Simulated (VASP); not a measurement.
# Ni5C2 in VASP: further runs, part 2 of 2

VASP 6.6.1.

**3. Single point, SCAN+rVV10, collinear spin, ferromagnetic start**

The input, INCAR:

```
SYSTEM = Ni5C2
ALGO     = Normal         ! electronic algorithm
BPARAM   = 15.7         
CPARAM   = 0.0093       
EDIFF    = 1E-7           ! SCF threshold, eV
ENCUT    = 520            ! plane-wave cutoff, eV
ISIF     = 2              ! what is computed and relaxed
ISMEAR   = -1             ! smearing method
ISPIN    = 2              ! spin polarisation
IVDW_NL  = 2            
LASPH    = .True.         ! aspherical terms in the spheres
LCHARG   = .False.        ! write CHGCAR
LMAXMIX  = 4              ! l up to which the mixer works
LMIXTAU  = .True.       
LORBIT   = 11             ! projections on sites
LREAL    = .False.        ! projectors in reciprocal space
LUSE_VDW = .True.       
LWAVE    = .False.        ! write WAVECAR
MAGMOM   = 1 1 1 1 1 0 0  ! initial moments
METAGGA  = SCAN           ! meta-GGA
NBANDS   = 42             ! bands
NELM     = 120            ! most SCF steps
PREC     = Accurate       ! precision mode
SIGMA    = 0.05           ! smearing width, eV
```

The input, KPOINTS:

```
k-points
0
Gamma
  12 12 1
  0 0 0
```

The input, POSCAR:

```
Ni5C2
1.0
    2.4920000000      0.0000000000      0.0000000000
   -1.2460000000      2.1581353062      0.0000000000
    0.0000000000      0.0000000000     23.3360000000
Ni C
5 2
Direct
    0.0000000000      0.0000000000      0.2785395955
    0.3333333333      0.6666666667      0.3657010627
    0.6666666667      0.3333333333      0.4528625300
    0.0000000000      0.0000000000      0.5400239973
    0.3333333333      0.6666666667      0.6271854645
    0.3333333333      0.6666666667      0.7214604045
    0.6666666667      0.3333333333      0.7214604045
```

Potentials or basis: VASP PAW PBE potentials, release 64 (Ni, C).

Launch:

```console
cat potpaw_PBE.64/Ni/POTCAR potpaw_PBE.64/C/POTCAR > POTCAR
mpirun -np 1 vasp_std > vasp.out
```

OUTCAR:

```text
SYSTEM = Ni5C2
   BPARAM = 15.7
   EDIFF = 1E-7
   ENCUT = 520
   ISIF = 2
   ISMEAR = -1
   ISPIN = 2
   IVDW_NL = 2
   LASPH = .True.
   LORBIT = 11
   LREAL = .False.
   METAGGA = SCAN
   NELM = 120
   PREC = Accurate

 ion  position               nearest neighbor table
   1  0.000  0.000  0.279-   2 2.49   2 2.49   2 2.49
   2  0.333  0.667  0.366-   1 2.49   1 2.49   1 2.49   3 2.49   3 2.49   3 2.49
   3  0.667  0.333  0.453-   2 2.49   4 2.49   2 2.49   4 2.49   4 2.49   2 2.49
   4  0.000  0.000  0.540-   5 2.49   5 2.49   5 2.49   3 2.49   3 2.49   3 2.49
   5  0.333  0.667  0.627-   6 2.20   4 2.49   4 2.49   4 2.49
   6  0.333  0.667  0.721-   7 1.44   7 1.44   7 1.44   5 2.20
   7  0.667  0.333  0.721-   6 1.44   6 1.44   6 1.44

  LATTYP: Found a hexagonal cell.
 ALAT       =     2.4920000000
 C/A-ratio  =     9.3643659711

  Lattice vectors:

 A1 = (   2.4920000000,   0.0000000000,   0.0000000000)
 A2 = (  -1.2460000000,   2.1581353062,   0.0000000000)
 A3 = (   0.0000000000,   0.0000000000,  23.3360000000)

Analysis of symmetry for initial positions (statically):
=====================================================================
 Subroutine PRICEL returns:
 Original cell was already a primitive cell.

 Routine SETGRP: Setting up the symmetry group for a
 hexagonal supercell.

 Subroutine GETGRP returns: Found  6 space group operations
 (whereof  6 operations were pure point group operations)
 out of a pool of 24 trial point group operations.

The static configuration has the point symmetry C_3v.

Analysis of symmetry for dynamics (positions and initial velocities):
=====================================================================
 Subroutine PRICEL returns:
 Original cell was already a primitive cell.

 Routine SETGRP: Setting up the symmetry group for a
 hexagonal supercell.

 Subroutine GETGRP returns: Found  6 space group operations
 (whereof  6 operations were pure point group operations)
 out of a pool of 24 trial point group operations.

The dynamic configuration has the point symmetry C_3v.

Analysis of structural, dynamic, and magnetic symmetry:
=====================================================================
 Subroutine PRICEL returns:
 Original cell was already a primitive cell.

 Routine SETGRP: Setting up the symmetry group for a
 hexagonal supercell.

 Subroutine GETGRP returns: Found  6 space group operations
 (whereof  6 operations were pure point group operations)
 out of a pool of 24 trial point group operations.

The overall configuration has the point symmetry C_3v.

 Subroutine INISYM returns: Found  6 space group operations
 (whereof  6 operations are pure point group operations),
 and found     1 'primitive' translations

----------------------------------------------------------------------------------------

                                     Primitive cell

  volume of cell :     125.5027

  direct lattice vectors                    reciprocal lattice vectors
[... 96 lines left out ...]
   NFREE  =      0    steps in history (QN), initial steepest desc. (CG)
   ISIF   =      2    stress and relaxation
   ISYM   =      2    0-nonsym 1-usesym 2-fastsym
   POTIM  = 0.5000    time-step for ionic-motion
   TEBEG  =    0.0;   TEEND  =   0.0 temperature during run
   PSTRESS=    0.0 pullay stress
   NELECT =      58.0000    total number of electrons
   NUPDOWN=      -1.0000    fix difference up-down
   EMIN   =  10.00;   EMAX   =-10.00  energy-range for DOS
   EFERMI =   0.00;   METHOD = LEGACY
   ISMEAR =    -1;   SIGMA  =   0.05  broadening in eV -4-tet -1-fermi 0-gaus
   EFERMI_NEDOS =   21; number of points for ismear=-14 and -15
   IALGO  =     38    algorithm
   IMIX   =      4    mixing-type and parameters
     AMIX     =   0.40;   BMIX     =  1.00
     AMIX_MAG =   1.60;   BMIX_MAG =  1.00
  volume/ion in A,a.u.               =      17.93       120.99
  Fermi-wavevector in a.u.,A,eV,Ry     =   1.265707  2.391839 21.796720  1.602014
  Thomas-Fermi vector in A             =   2.398946
   LORBIT       =     11    0 simple, 1 ext, 2 COOP (PROOUT), +10 PAW based schemes
   METAGGA = SCAN    functional components
   LHFCALC =     F    Hartree Fock is set to
   AEXX    =    0.0000 exact exchange contribution
   IVDW_NL    =     2    kernel type
   BPARAM     =15.7000
   IVDW    =     0    specifies the selected vdW correction
   LEPSILON=     F    determine dielectric tensor
   LRPA    =     F    only Hartree local field effects (RPA)
 spin polarized calculation
  energy-cutoff  :      520.00
  volume of cell :      125.50
 maximum number of plane-waves:      3416
 NGX is ok and might be reduce to    20
   NGX =  9   NGY =  9   NGZ = 87

 number of electron      58.0000005 magnetization       3.8001132

 Free energy of the ion-electron system (eV)
  ---------------------------------------------------
  ext. energy  EPLUGINS =         0.00000000
  ---------------------------------------------------
  free energy    TOTEN  =       -98.45827713 eV

  energy without entropy =      -98.43717822  energy(sigma->0) =      -98.44772768

 E-fermi :   3.1763     XC(G=0):  -8.3026

 val. band max:        3.1536752544   @ k =   0.1667   0.1667   0.0000
 cond. band min:       3.1940112814   @ k =   0.0833   0.0833   0.0000
 fundamental gap:      0.0403360270
 Fermi energy:         3.1763044775

 spin component 1

 k-point     1 :       0.0000    0.0000    0.0000
  band No.  band energies     occupation
      1     -18.6009      1.00000
      2      -7.0109      1.00000
      3      -6.0131      1.00000
      4      -5.0205      1.00000
      5      -3.5147      1.00000
      6      -2.5386      1.00000
[... 825 lines left out ...]
     40      11.2950      0.00000
     41      12.4274      0.00000
 Fermi energy:         3.1763044775

 spin component 2

 k-point     1 :       0.0000    0.0000    0.0000
  band No.  band energies     occupation
      1     -18.5875      1.00000
      2      -7.1077      1.00000
      3      -6.2645      1.00000
      4      -5.2269      1.00000
      5      -3.6889      1.00000
      6      -2.4020      1.00000
[... 825 lines left out ...]
     40      11.6262      0.00000
     41      12.8687      0.00000
 [bands above 41 left out]

------------------------ aborting loop because EDIFF is reached ----------------------------------------

  FORCE on cell =-STRESS in cart. coord.  units (eV):
  Direction    XX          YY          ZZ          XY          YZ          ZX
  --------------------------------------------------------------------------------------
  -------------------------------------------------------------------------------------
  Total       -4.3794588     -4.3794588     -3.0832673      0.0000000      0.0000000      0.0000000
  in kB      -55.9085084    -55.9085084    -39.3612281      0.0000000      0.0000000      0.0000000
  external PRESSURE =     -50.3927483 kB  Pullay stress =       0.0000000 kB

 VOLUME and BASIS-vectors are now :
 -----------------------------------------------------------------------------
  energy-cutoff  :      520.00
  volume of cell :      125.50
      direct lattice vectors                 reciprocal lattice vectors
     2.492000000  0.000000000  0.000000000     0.401284109  0.231681488  0.000000000
    -1.246000000  2.158135306  0.000000000     0.000000000  0.463362977  0.000000000
     0.000000000  0.000000000 23.336000000     0.000000000  0.000000000  0.042852245

 POSITION                                       TOTAL-FORCE (eV/Angst)
 -----------------------------------------------------------------------------------
      0.00000      0.00000      6.50000        -0.000000      0.000000      0.469699
     -0.00000      1.43876      8.53400         0.000000     -0.000000     -0.234980
      1.24600      0.71938     10.56800         0.000000     -0.000000      0.008077
      0.00000      0.00000     12.60200         0.000000      0.000000      0.182919
     -0.00000      1.43876     14.63600        -0.000000     -0.000000     -0.285635
     -0.00000      1.43876     16.83600         0.000000     -0.000000     -0.062631
      1.24600      0.71938     16.83600        -0.000000     -0.000000     -0.077448
 -----------------------------------------------------------------------------------
    total drift:                                0.000004     -0.000003     -0.131437

  FREE ENERGIE OF THE ION-ELECTRON SYSTEM (eV)
  ---------------------------------------------------
  free  energy   TOTEN  =       -98.4582771330 eV

  energy  without entropy=      -98.4371782207  energy(sigma->0) =      -98.44772768

 total charge

# of ion       s       p       d       tot
------------------------------------------
    1        0.508   0.407   8.284   9.200
    2        0.515   0.529   8.244   9.288
    3        0.512   0.519   8.328   9.359
    4        0.514   0.538   8.231   9.283
    5        0.485   0.479   8.370   9.334
    6        0.859   1.776   0.000   2.635
    7        0.866   1.737   0.000   2.603
--------------------------------------------------
tot          4.259   5.986  41.457  51.703

 magnetization (x)

# of ion       s       p       d       tot
------------------------------------------
    1       -0.009  -0.042   0.848   0.797
    2       -0.006  -0.049   0.983   0.928
    3       -0.016  -0.053   0.675   0.606
    4       -0.006  -0.040   0.988   0.942
    5       -0.015  -0.055   0.715   0.645
    6       -0.009  -0.076   0.000  -0.085
    7        0.010   0.083   0.000   0.093
--------------------------------------------------
tot         -0.051  -0.231   4.208   3.926
```

It took 46 min on 1 thread of Intel Xeon 6975P-C (Granite Rapids), shared host; peak memory 0.71 GiB.

Results:

```yaml
Free_energy: -98.4583 eV
Largest_force: 0.470 eV/Å
Band_gap_on_the_k_mesh: none (metal or under the smearing width)
Net_moment: 3.80 μB per cell
Site_moments: Ni +0.80, +0.93, +0.61, +0.94, +0.65; C -0.09, +0.09 μB
Valence_electrons_inside_the_program's_atomic_spheres: Ni 9.20, 9.29, 9.36, 9.28, 9.33; C 2.63, 2.60
```

Forces in eV/Å, atoms in the order of the input:
```
Ni   0.000  0.000  0.470
Ni   0.000  0.000 -0.235
Ni   0.000  0.000  0.008
Ni   0.000  0.000  0.183
Ni   0.000  0.000 -0.286
C    0.000  0.000 -0.063
C    0.000  0.000 -0.077
```

Caveat: the PAW data sets were made with another functional, which shifts forces and pressure a little.
